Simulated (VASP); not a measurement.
Output of a VASP run:

File OSZICAR:
```
       N       E                     dE             d eps       ncg     rms          rms(c)
DAV:   1     0.590632170531E+02    0.59063E+02   -0.82965E+03  1872   0.134E+03
DAV:   2    -0.296471453390E+02   -0.88710E+02   -0.81187E+02  2700   0.246E+02
DAV:   3    -0.344080692082E+02   -0.47609E+01   -0.47363E+01  2460   0.620E+01
DAV:   4    -0.344519266767E+02   -0.43857E-01   -0.43844E-01  2172   0.672E+00
DAV:   5    -0.344525500216E+02   -0.62334E-03   -0.62332E-03  2396   0.809E-01    0.121E+01
DAV:   6    -0.297603028076E+02    0.46922E+01   -0.17016E+01  2292   0.330E+01    0.416E+00
DAV:   7    -0.297801372914E+02   -0.19834E-01   -0.64255E-01  2116   0.675E+00    0.285E+00
DAV:   8    -0.297727060498E+02    0.74312E-02   -0.77269E-02  2140   0.314E+00    0.491E-01
DAV:   9    -0.297680196400E+02    0.46864E-02   -0.18947E-02  2436   0.103E+00    0.245E-01
DAV:  10    -0.297685861337E+02   -0.56649E-03   -0.26150E-03  2268   0.409E-01    0.136E-01
DAV:  11    -0.297684896677E+02    0.96466E-04   -0.30848E-04  2232   0.144E-01    0.324E-02
DAV:  12    -0.297684923595E+02   -0.26918E-05   -0.89803E-06  2132   0.327E-02    0.738E-03
DAV:  13    -0.297684919255E+02    0.43407E-06   -0.89683E-06  2232   0.245E-02    0.494E-03
DAV:  14    -0.297684918911E+02    0.34334E-07   -0.46234E-07  2176   0.625E-03
   1 F= -.29768492E+02 E0= -.29768492E+02  d E =-.155362E-13
```

**OUTCAR**
```
------------------------ aborting loop because EDIFF is reached ----------------------------------------
  FORCE on cell =-STRESS in cart. coord.  units (eV):
  Direction    XX          YY          ZZ          XY          YZ          ZX
  --------------------------------------------------------------------------------------
  Total       -0.0598628     -0.0564178      0.0420317      0.0000000      0.0000000     -0.9952879
  in kB       -2.2558406     -2.1260189      1.5839015      0.0000000      0.0000000    -37.5059162
  external PRESSURE =      -0.9326527 kB  Pullay stress =       0.0000000 kB
  volume of cell :       42.52
      direct lattice vectors                 reciprocal lattice vectors
     1.565090572 -2.710816383  0.023476359     0.319542226 -0.184446281 -0.004793133
     1.565090572  2.710816383  0.023476359     0.319542226  0.184446281 -0.004793133
     0.075175954  0.000000000  5.011730254    -0.002993652  0.000000000  0.199576793
  FREE ENERGIE OF THE ION-ELECTRON SYSTEM (eV)
  ---------------------------------------------------
  free  energy   TOTEN  =       -29.7684918911 eV

  energy  without entropy=      -29.7684918911  energy(sigma->0) =      -29.76849189
```
(Selected blocks of OUTCAR.)

File POSCAR:
```
AlN
1
    1.5650905720    -2.7108163832     0.0234763586
    1.5650905720     2.7108163832     0.0234763586
    0.0751759538     0.0000000000     5.0117302543
Al N
2 2
Direct
  0.6666670000   0.3333330000   0.5000492216
  0.3333330000   0.6666670000   0.0000492216
  0.6666670000   0.3333330000   0.8819507784
  0.3333330000   0.6666670000   0.3819507784
```

Question: Reconstruct the remaining input files.

Answer: This is not unique; one that fits is the input of the run itself, PBE GGA, plane waves, VASP's PBE PAW potentials (set 64).

KPOINTS:
```
kpoints
0
G
 8 8 4
0 0 0
```

**INCAR**
```
PREC = Accurate
LASPH = .TRUE.
ISIF = 2
EDIFF = 1E-7   # SCF stop (eV)
ALGO = Normal   # blocked Davidson
LCHARG = .FALSE.
ISMEAR = 0
NELM = 100
SYSTEM = AlN
ENCUT = 600   # plane-wave cut-off (eV)
SIGMA = 0.05
LWAVE = .FALSE.
LREAL = .FALSE.   # projection in real space or not
GGA = PE   # PBE
```

POTCAR, in this order: Al N (PBE.64 set). Program: vasp_std.

The compound is AlN in the wurtzite structure. This cell was strained or had an atom moved on purpose.
